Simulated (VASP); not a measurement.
Computed with PBE GGA, VASP's PBE PAW potentials (set 64) (plane waves; VASP 6.6.1).

VASP input:

### INCAR
```
ALGO  =  Fast
EDIFF  =  1E-6
ENCUT  =  400
GGA  =  PE
ISMEAR  =  0
LASPH  =  .TRUE.
LCHARG  =  .FALSE.
LMAXMIX  =  4
LORBIT  =  11
LREAL  =  Auto
LVHAR  =  .TRUE.
LWAVE  =  .FALSE.
NELM  =  100
NELMIN  =  4
PREC  =  Normal
SIGMA  =  0.05
SYMPREC  =  1E-4
SYSTEM  =  Sn24O48
```

File KPOINTS:
```
K-points
0
gamma
 1 1 1
0 0 0
```

**POSCAR**
```
Sn24O48
1
    9.6520129455     0.0000000000     0.0000000000
    0.0000000000     9.6569912149     0.0000000000
    0.0000000000     0.0000000000     9.7082509602
Sn O
24 48
Direct
  0.2500000000   0.2500000000   0.1666670000
  0.0000000000   0.0000000000   0.0000000000
  0.2500000000   0.2500000000   0.5000000000
  0.0000000000   0.0000000000   0.3333330000
  0.2500000000   0.2500000000   0.8333330000
  0.0000000000   0.0000000000   0.6666670000
  0.2500000000   0.7500000000   0.1666670000
  0.0000000000   0.5000000000   0.0000000000
  0.2500000000   0.7500000000   0.5000000000
  0.0000000000   0.5000000000   0.3333330000
  0.2500000000   0.7500000000   0.8333330000
  0.0000000000   0.5000000000   0.6666670000
  0.7500000000   0.2500000000   0.1666670000
  0.5000000000   0.0000000000   0.0000000000
  0.7500000000   0.2500000000   0.5000000000
  0.5000000000   0.0000000000   0.3333330000
  0.7500000000   0.2500000000   0.8333330000
  0.5000000000   0.0000000000   0.6666670000
  0.7500000000   0.7500000000   0.1666670000
  0.5000000000   0.5000000000   0.0000000000
  0.7500000000   0.7500000000   0.5000000000
  0.5000000000   0.5000000000   0.3333330000
  0.7500000000   0.7500000000   0.8333330000
  0.5000000000   0.5000000000   0.6666670000
  0.1517671636   0.1546163028   0.0000000000
  0.3482328364   0.3453836972   0.0000000000
  0.4017671636   0.0953836972   0.1666670000
  0.0982328364   0.4046163028   0.1666670000
  0.1517671636   0.1546163028   0.3333330000
  0.3482328364   0.3453836972   0.3333330000
  0.4017671636   0.0953836972   0.5000000000
  0.0982328364   0.4046163028   0.5000000000
  0.1517671636   0.1546163028   0.6666670000
  0.3482328364   0.3453836972   0.6666670000
  0.4017671636   0.0953836972   0.8333330000
  0.0982328364   0.4046163028   0.8333330000
  0.1517671636   0.6546163028   0.0000000000
  0.3482328364   0.8453836972   1.0000000000
  0.4017671636   0.5953836972   0.1666670000
  0.0982328364   0.9046163028   0.1666670000
  0.1517671636   0.6546163028   0.3333330000
  0.3482328364   0.8453836972   0.3333330000
  0.4017671636   0.5953836972   0.5000000000
  0.0982328364   0.9046163028   0.5000000000
  0.1517671636   0.6546163028   0.6666670000
  0.3482328364   0.8453836972   0.6666670000
  0.4017671636   0.5953836972   0.8333330000
  0.0982328364   0.9046163028   0.8333330000
  0.6517671636   0.1546163028   1.0000000000
  0.8482328364   0.3453836972   1.0000000000
  0.9017671636   0.0953836972   0.1666670000
  0.5982328364   0.4046163028   0.1666670000
  0.6517671636   0.1546163028   0.3333330000
  0.8482328364   0.3453836972   0.3333330000
  0.9017671636   0.0953836972   0.5000000000
  0.5982328364   0.4046163028   0.5000000000
  0.6517671636   0.1546163028   0.6666670000
  0.8482328364   0.3453836972   0.6666670000
  0.9017671636   0.0953836972   0.8333330000
  0.5982328364   0.4046163028   0.8333330000
  0.6517671636   0.6546163028   0.0000000000
  0.8482328364   0.8453836972   0.0000000000
  0.9017671636   0.5953836972   0.1666670000
  0.5982328364   0.9046163028   0.1666670000
  0.6517671636   0.6546163028   0.3333330000
  0.8482328364   0.8453836972   0.3333330000
  0.9017671636   0.5953836972   0.5000000000
  0.5982328364   0.9046163028   0.5000000000
  0.6517671636   0.6546163028   0.6666670000
  0.8482328364   0.8453836972   0.6666670000
  0.9017671636   0.5953836972   0.8333330000
  0.5982328364   0.9046163028   0.8333330000
```

POTCAR, in this order: Sn O (PBE.64 set). Program: vasp_gam. Read from the step before: WAVECAR.

The resulting files:

### OSZICAR
```
       N       E                     dE             d eps       ncg     rms          rms(c)
DAV:   1    -0.450371415347E+03   -0.45037E+03   -0.11128E-05   530   0.652E-03    0.245E-03
RMM:   2    -0.450371415341E+03    0.55807E-08   -0.81388E-07   266   0.217E-03    0.148E-03
RMM:   3    -0.450371415406E+03   -0.64239E-07   -0.16441E-07   289   0.904E-04    0.157E-04
RMM:   4    -0.450371415444E+03   -0.38694E-07   -0.42128E-09    91   0.343E-04
   1 F= -.45037142E+03 E0= -.45037142E+03  d E =-.647174E-17
```

**OUTCAR**
```
------------------------ aborting loop because EDIFF is reached ----------------------------------------
  FORCE on cell =-STRESS in cart. coord.  units (eV):
  Direction    XX          YY          ZZ          XY          YZ          ZX
  --------------------------------------------------------------------------------------
  Total      -32.2915050    -30.9064944    -26.6514974      0.0000000      0.0000000      0.0000000
  in kB      -57.1739427    -54.7217028    -47.1879891      0.0000000      0.0000000      0.0000000
  external PRESSURE =     -53.0278782 kB  Pullay stress =       0.0000000 kB
  volume of cell :      904.90
      direct lattice vectors                 reciprocal lattice vectors
     9.652012945  0.000000000  0.000000000     0.103605331  0.000000000  0.000000000
     0.000000000  9.656991215  0.000000000     0.000000000  0.103551922  0.000000000
     0.000000000  0.000000000  9.708250960     0.000000000  0.000000000  0.103005166
 POSITION                                       TOTAL-FORCE (eV/Angst)
 -----------------------------------------------------------------------------------
      2.41300      2.41425      1.61805        -0.000000     -0.000000     -0.000000
      0.00000      0.00000      0.00000        -0.000000     -0.000000     -0.000000
      2.41300      2.41425      4.85413        -0.000000     -0.000000     -0.000000
      0.00000      0.00000      3.23608        -0.000000     -0.000000      0.000000
      2.41300      2.41425      8.09021        -0.000000     -0.000000     -0.000000
      0.00000      0.00000      6.47217        -0.000000     -0.000000     -0.000000
      2.41300      7.24274      1.61805        -0.000000     -0.000000     -0.000000
      0.00000      4.82850      0.00000        -0.000000     -0.000000     -0.000000
      2.41300      7.24274      4.85413        -0.000000     -0.000000     -0.000000
      0.00000      4.82850      3.23608        -0.000000     -0.000000      0.000000
      2.41300      7.24274      8.09021        -0.000000     -0.000000      0.000000
      0.00000      4.82850      6.47217        -0.000000     -0.000000      0.000000
      7.23901      2.41425      1.61805        -0.000000     -0.000000     -0.000000
      4.82601      0.00000      0.00000        -0.000000     -0.000000     -0.000000
      7.23901      2.41425      4.85413        -0.000000     -0.000000     -0.000000
      4.82601      0.00000      3.23608        -0.000000     -0.000000      0.000000
      7.23901      2.41425      8.09021        -0.000000     -0.000000     -0.000000
      4.82601      0.00000      6.47217        -0.000000     -0.000000      0.000000
      7.23901      7.24274      1.61805        -0.000000     -0.000000      0.000000
      4.82601      4.82850      0.00000        -0.000000     -0.000000     -0.000000
      7.23901      7.24274      4.85413        -0.000000     -0.000000      0.000000
      4.82601      4.82850      3.23608        -0.000000     -0.000000      0.000000
      7.23901      7.24274      8.09021        -0.000000     -0.000000     -0.000000
      4.82601      4.82850      6.47217        -0.000000     -0.000000      0.000000
      1.46486      1.49313      0.00000         0.016724      0.006615     -0.000000
      3.36115      3.33537      0.00000        -0.016724     -0.006615      0.000000
      3.87786      0.92112      1.61805         0.016724     -0.006615      0.000000
      0.94814      3.90738      1.61805        -0.016724      0.006615     -0.000000
      1.46486      1.49313      3.23608         0.016724      0.006615      0.000000
      3.36115      3.33537      3.23608        -0.016724     -0.006615      0.000000
      3.87786      0.92112      4.85413         0.016724     -0.006615     -0.000000
      0.94814      3.90738      4.85413        -0.016724      0.006615      0.000000
      1.46486      1.49313      6.47217         0.016724      0.006615      0.000000
      3.36115      3.33537      6.47217        -0.016724     -0.006615     -0.000000
      3.87786      0.92112      8.09021         0.016724     -0.006615      0.000000
      0.94814      3.90738      8.09021        -0.016724      0.006615      0.000000
      1.46486      6.32162      0.00000         0.016724      0.006615     -0.000000
      3.36115      8.16386      0.00000        -0.016724     -0.006615      0.000000
      3.87786      5.74962      1.61805         0.016724     -0.006615      0.000000
      0.94814      8.73587      1.61805        -0.016724      0.006615     -0.000000
      1.46486      6.32162      3.23608         0.016724      0.006615     -0.000000
      3.36115      8.16386      3.23608        -0.016724     -0.006615     -0.000000
      3.87786      5.74962      4.85413         0.016724     -0.006615      0.000000
      0.94814      8.73587      4.85413        -0.016724      0.006615      0.000000
      1.46486      6.32162      6.47217         0.016724      0.006615     -0.000000
      3.36115      8.16386      6.47217        -0.016724     -0.006615     -0.000000
      3.87786      5.74962      8.09021         0.016724     -0.006615      0.000000
      0.94814      8.73587      8.09021        -0.016724      0.006615      0.000000
      6.29087      1.49313      0.00000         0.016724      0.006615      0.000000
      8.18715      3.33537      0.00000        -0.016724     -0.006615     -0.000000
      8.70387      0.92112      1.61805         0.016724     -0.006615      0.000000
      5.77415      3.90738      1.61805        -0.016724      0.006615      0.000000
      6.29087      1.49313      3.23608         0.016724      0.006615     -0.000000
      8.18715      3.33537      3.23608        -0.016724     -0.006615      0.000000
      8.70387      0.92112      4.85413         0.016724     -0.006615     -0.000000
      5.77415      3.90738      4.85413        -0.016724      0.006615     -0.000000
      6.29087      1.49313      6.47217         0.016724      0.006615      0.000000
      8.18715      3.33537      6.47217        -0.016724     -0.006615      0.000000
      8.70387      0.92112      8.09021         0.016724     -0.006615      0.000000
      5.77415      3.90738      8.09021        -0.016724      0.006615     -0.000000
      6.29087      6.32162      0.00000         0.016724      0.006615      0.000000
      8.18715      8.16386      0.00000        -0.016724     -0.006615     -0.000000
      8.70387      5.74962      1.61805         0.016724     -0.006615      0.000000
      5.77415      8.73587      1.61805        -0.016724      0.006615     -0.000000
      6.29087      6.32162      3.23608         0.016724      0.006615     -0.000000
      8.18715      8.16386      3.23608        -0.016724     -0.006615     -0.000000
      8.70387      5.74962      4.85413         0.016724     -0.006615     -0.000000
      5.77415      8.73587      4.85413        -0.016724      0.006615     -0.000000
      6.29087      6.32162      6.47217         0.016724      0.006615      0.000000
      8.18715      8.16386      6.47217        -0.016724     -0.006615      0.000000
      8.70387      5.74962      8.09021         0.016724     -0.006615      0.000000
      5.77415      8.73587      8.09021        -0.016724      0.006615     -0.000000
 -----------------------------------------------------------------------------------
    total drift:                                0.000000     -0.000000      0.000000
  FREE ENERGIE OF THE ION-ELECTRON SYSTEM (eV)
  ---------------------------------------------------
  free  energy   TOTEN  =      -450.3714154443 eV

  energy  without entropy=     -450.3714154443  energy(sigma->0) =     -450.37141544

 total charge

# of ion       s       p       d       tot
------------------------------------------
    1        1.076   1.642   0.713   3.431
    2        1.076   1.642   0.713   3.431
    3        1.076   1.642   0.713   3.431
    4        1.076   1.642   0.713   3.431
    5        1.076   1.642   0.713   3.431
    6        1.076   1.642   0.713   3.431
    7        1.076   1.642   0.713   3.431
    8        1.076   1.642   0.713   3.431
    9        1.076   1.642   0.713   3.431
   10        1.076   1.642   0.713   3.431
   11        1.076   1.642   0.713   3.431
   12        1.076   1.642   0.713   3.431
...
```
(Selected blocks of OUTCAR.)

At this cut-off the stress carries a Pulay error, which pulls relaxed volumes low. The supercell is sampled at Γ alone, which is coarse: total energies, pressure and levels can be off, energies of defects by several tenths of an eV.

The cell is a supercell, built from a database entry that may be metastable or hypothetical.
